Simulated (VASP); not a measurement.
Calculation: LDA (Ceperley-Alder, Perdew-Zunger), VASP's LDA PAW potentials (set 64) (plane waves; VASP).

VASP input:

### INCAR
```
SYSTEM = InAs
PREC = Accurate
ENCUT = 500
EDIFF = 1E-6
NELM = 100
ALGO = Normal
LREAL = .FALSE.
LASPH = .TRUE.
ISMEAR = 1
SIGMA = 0.1
LMAXMIX = 4
LWAVE = .FALSE.
LCHARG = .FALSE.
IBRION = 2
ISIF = 3
NSW = 30
EDIFFG = -0.01
LATTICE_CONSTRAINTS = .FALSE. .FALSE. .TRUE.
```

**POSCAR**
```
InAs
1.0
  5.8966088995   0.0000000000   0.0000000000
  0.0000000000   4.1844185395   0.0000000000
  0.0000000000   0.0000000000   4.3381318736
In As
2 2
direct
  0.0000000000   0.0000000000   0.0000000000
  0.5000000000   0.5000000000   0.5000000000
  0.2500000000   0.0000000000   0.5000000000
  0.7500000000   0.5000000000   0.0000000000
```

**KPOINTS**
```
Automatic mesh
0
Gamma
5 7 7
0 0 0
```

POTCAR, in this order: In_d As (LDA.64 set). Program: vasp_std.

What VASP printed:

**OSZICAR**
```
       N       E                     dE             d eps       ncg     rms          rms(c)
DAV:   1     0.295306216431E+03    0.29531E+03   -0.16421E+04  2112   0.176E+03
DAV:   2     0.115587701535E+02   -0.28375E+03   -0.27916E+03  2130   0.415E+02
DAV:   3    -0.175056713581E+02   -0.29064E+02   -0.28567E+02  2628   0.150E+02
DAV:   4    -0.186106593369E+02   -0.11050E+01   -0.11035E+01  2480   0.317E+01
DAV:   5    -0.186669083221E+02   -0.56249E-01   -0.56244E-01  3288   0.645E+00    0.711E+00
DAV:   6    -0.180942830033E+02    0.57263E+00   -0.11023E+00  2898   0.158E+01    0.383E+00
DAV:   7    -0.180168683933E+02    0.77415E-01   -0.47042E-01  3252   0.494E+00    0.866E-01
DAV:   8    -0.180089947668E+02    0.78736E-02   -0.50231E-02  3216   0.295E+00    0.486E-01
DAV:   9    -0.180084588479E+02    0.53592E-03   -0.28570E-03  3312   0.696E-01    0.242E-01
DAV:  10    -0.180084191368E+02    0.39711E-04   -0.60944E-04  3248   0.336E-01    0.894E-02
DAV:  11    -0.180084081712E+02    0.10966E-04   -0.27156E-04  2862   0.257E-01    0.375E-02
DAV:  12    -0.180084042935E+02    0.38778E-05   -0.17749E-05  2594   0.374E-02    0.101E-02
DAV:  13    -0.180084044013E+02   -0.10785E-06   -0.33818E-06  2194   0.115E-02
   1 F= -.18008404E+02 E0= -.18008411E+02  d E =-.180084E+02
       N       E                     dE             d eps       ncg     rms          rms(c)
DAV:   1    -0.180401513562E+02   -0.31747E-01   -0.39484E+00  3196   0.165E+01    0.117E+00
DAV:   2    -0.180249539512E+02    0.15197E-01   -0.13334E-01  3034   0.515E+00    0.421E-01
DAV:   3    -0.180197131194E+02    0.52408E-02   -0.14043E-02  3182   0.174E+00    0.198E-01
DAV:   4    -0.180192894316E+02    0.42369E-03   -0.22076E-03  2920   0.452E-01    0.112E-01
DAV:   5    -0.180192441818E+02    0.45250E-04   -0.21548E-04  3078   0.209E-01    0.309E-02
DAV:   6    -0.180192475369E+02   -0.33551E-05   -0.36392E-05  2520   0.616E-02    0.189E-02
DAV:   7    -0.180192474655E+02    0.71410E-07   -0.88014E-07  1546   0.131E-02
   2 F= -.18019247E+02 E0= -.18019190E+02  d E =-.108431E-01
       N       E                     dE             d eps       ncg     rms          rms(c)
DAV:   1    -0.180198527507E+02   -0.60521E-03   -0.67287E-02  3258   0.229E+00    0.149E-01
DAV:   2    -0.180195944041E+02    0.25835E-03   -0.21315E-03  2908   0.685E-01    0.554E-02
DAV:   3    -0.180195039483E+02    0.90456E-04   -0.27090E-04  3050   0.250E-01    0.241E-02
DAV:   4    -0.180194988645E+02    0.50838E-05   -0.40956E-05  2766   0.601E-02    0.143E-02
DAV:   5    -0.180194978301E+02    0.10344E-05   -0.25554E-06  2010   0.258E-02    0.331E-03
DAV:   6    -0.180194979035E+02   -0.73447E-07   -0.10706E-06  1314   0.106E-02
   3 F= -.18019498E+02 E0= -.18019445E+02  d E =-.110935E-01
       N       E                     dE             d eps       ncg     rms          rms(c)
DAV:   1    -0.180285039918E+02   -0.90062E-02   -0.37225E-01  3146   0.761E+00    0.548E-01
DAV:   2    -0.180226271269E+02    0.58769E-02   -0.18009E-02  2836   0.240E+00    0.223E-01
DAV:   3    -0.180211897069E+02    0.14374E-02   -0.42384E-03  2944   0.107E+00    0.104E-01
DAV:   4    -0.180211498095E+02    0.39897E-04   -0.52852E-04  2740   0.234E-01    0.550E-02
DAV:   5    -0.180211302627E+02    0.19547E-04   -0.38000E-05  3498   0.891E-02    0.289E-02
DAV:   6    -0.180211301741E+02    0.88641E-07   -0.10991E-05  2958   0.311E-02    0.674E-03
DAV:   7    -0.180211301104E+02    0.63729E-07   -0.73930E-07  1196   0.160E-02
   4 F= -.18021130E+02 E0= -.18021069E+02  d E =-.163221E-02
       N       E                     dE             d eps       ncg     rms          rms(c)
DAV:   1    -0.180255481013E+02   -0.44179E-02   -0.20649E-01  3136   0.563E+00    0.408E-01
DAV:   2    -0.180222961631E+02    0.32519E-02   -0.10030E-02  2814   0.179E+00    0.166E-01
DAV:   3    -0.180215007586E+02    0.79540E-03   -0.23507E-03  2926   0.798E-01    0.763E-02
DAV:   4    -0.180214787383E+02    0.22020E-04   -0.29470E-04  2744   0.174E-01    0.408E-02
DAV:   5    -0.180214680815E+02    0.10657E-04   -0.20668E-05  3500   0.653E-02    0.213E-02
DAV:   6    -0.180214679728E+02    0.10872E-06   -0.54843E-06  2414   0.230E-02
   5 F= -.18021468E+02 E0= -.18021404E+02  d E =-.197007E-02
```

**OUTCAR**
```
------------------------ aborting loop because EDIFF is reached ----------------------------------------
  FORCE on cell =-STRESS in cart. coord.  units (eV):
  Direction    XX          YY          ZZ          XY          YZ          ZX
  --------------------------------------------------------------------------------------
  Total        1.3114187      1.7917660     -0.0266157      0.0000000      0.0000000      0.0000000
  in kB       19.6244723     26.8125374     -0.3982851      0.0000000      0.0000000      0.0000000
  external PRESSURE =      15.3462415 kB  Pullay stress =       0.0000000 kB
  volume of cell :      107.07
      direct lattice vectors                 reciprocal lattice vectors
     5.896608900  0.000000000  0.000000000     0.169588999  0.000000000  0.000000000
     0.000000000  4.184418540  0.000000000     0.000000000  0.238981830  0.000000000
     0.000000000  0.000000000  4.339268400     0.000000000  0.000000000  0.230453594
  FREE ENERGIE OF THE ION-ELECTRON SYSTEM (eV)
  ---------------------------------------------------
  free  energy   TOTEN  =       -18.0214679728 eV

  energy  without entropy=      -18.0212758053  energy(sigma->0) =      -18.02140392

 reached required accuracy - stopping structural energy minimisation
```
(Selected blocks of OUTCAR.)

File CONTCAR:
```
InAs
   1.00000000000000
     5.8966088995000003    0.0000000000000000    0.0000000000000000
     0.0000000000000000    4.1844185395000002    0.0000000000000000
     0.0000000000000000    0.0000000000000000    4.3392684003620801
  In              As
     2     2
Direct
     0.0034156027748290    0.0000000000000000    0.0000000000000000
     0.5034156027748289    0.5000000000000000    0.5000000000000000
     0.2465843972251710    0.0000000000000000    0.5000000000000000
     0.7465843972251711    0.5000000000000000    0.0000000000000000
```

File OUTCAR:
```
 val. band max:        4.7441189730   @ k =   0.0000   0.0000   0.0000

 cond. band min:       4.7698499005   @ k =   0.0000   0.0000   0.0000


 Fermi energy:         4.7591262449

 k-point     1 :       0.0000    0.0000    0.0000
  band No.  band energies     occupation
      1      -9.9677      2.00000
      2      -9.7573      2.00000
      3      -9.7573      2.00000
      4      -9.7505      2.00000
      5      -9.6679      2.00000
      6      -9.6633      2.00000
      7      -9.6581      2.00000
      8      -9.6146      2.00000
      9      -9.6119      2.00000
     10      -9.5838      2.00000
     11      -7.4503      2.00000
     12      -5.2421      2.00000
     13      -1.2967      2.00000
     14       1.9502      2.00000
     15       2.3344      2.00000
     16       4.4078      2.00001
     17       4.5143      2.00291
     18       4.7441      1.25086
     19       4.7698      0.81965
     20       5.8428     -0.00000
     21       6.6340     -0.00000
     22       8.3600      0.00000

 k-point     2 :       0.2000    0.0000    0.0000
  band No.  band energies     occupation
      1      -9.9509      2.00000
      2      -9.7771      2.00000
      3      -9.7492      2.00000
      4      -9.7482      2.00000
      5      -9.6768      2.00000
      6      -9.6680      2.00000
      7      -9.6581      2.00000
      8      -9.6184      2.00000
      9      -9.6092      2.00000
     10      -9.5865      2.00000
     11      -7.2984      2.00000
     12      -5.5749      2.00000
     13      -0.8178      2.00000
     14       2.1150      2.00000
     15       2.4948      2.00000
     16       3.0561      2.00000
     17       4.1013      2.00000
     18       4.3922      2.00000
     19       5.9622     -0.00000
     20       6.0882     -0.00000
     21       6.8728      0.00000
     22       7.9788      0.00000

 k-point     3 :       0.4000    0.0000    0.0000
  band No.  band energies     occupation
      1      -9.9041      2.00000
...
```

Unless said otherwise, spin-orbit coupling is left out, though it shifts the bands of the heavy elements here.

The compound is InAs in the zinc blende structure. This cell is a film held at an in-plane strain of -2 % and -2 %. Symmetry was kept, so distortions that lower it aren't found.
